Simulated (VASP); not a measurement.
Data:

```
GaSe
1.0
    3.74306     0.00000     0.00000
   -1.87153     3.24158     0.00000
    0.00000     0.00000    16.48878
Ga Se
4 4
Cartesian
  0.00000   0.00000   1.21361
  0.00000   0.00000  15.27516
  1.87153   1.08053   7.03103
  1.87153   1.08053   9.45775
  1.87153   1.08053  14.10075
  1.87153   1.08053   2.38803
  0.00000   2.16106  10.63224
  0.00000   2.16106   5.85654
```

Method: PBEsol GGA, VASP's PBE PAW potentials (set 64) (plane waves; VASP 6.6.1). Run with 400 eV cut-off, 8×8×2 Γ-centred mesh, tetrahedra with Blöchl corrections, potentials Ga_d Se.

The cores are frozen, which limits the accuracy of field gradients. Without a dispersion term in the relaxation, distances and binding between the weakly bound layers, chains or molecules are unreliable, and so is what depends on them.

Question: Give the principal components of the electric field gradient (V/Å²) and the asymmetry η at each nucleus.

Answer: 
```json
[
 {"atom": "Ga1", "Vxx": "37.5", "Vyy": "37.5", "Vzz": "-75.1", "η": "0.00"},
 {"atom": "Ga2", "Vxx": "37.5", "Vyy": "37.5", "Vzz": "-75.1", "η": "0.00"},
 {"atom": "Ga3", "Vxx": "37.4", "Vyy": "37.4", "Vzz": "-74.9", "η": "0.00"},
 {"atom": "Ga4", "Vxx": "37.4", "Vyy": "37.4", "Vzz": "-74.9", "η": "0.00"},
 {"atom": "Se5", "Vxx": "45.0", "Vyy": "45.0", "Vzz": "-90.0", "η": "0.00"},
 {"atom": "Se6", "Vxx": "45.0", "Vyy": "45.0", "Vzz": "-90.0", "η": "0.00"},
 {"atom": "Se7", "Vxx": "44.9", "Vyy": "44.9", "Vzz": "-89.8", "η": "0.00"},
 {"atom": "Se8", "Vxx": "44.9", "Vyy": "44.9", "Vzz": "-89.8", "η": "0.00"}
]
```

The structure comes from a computed database's GaSe entry (P-6m2); how it stands against other phases isn't given here. It was relaxed first.
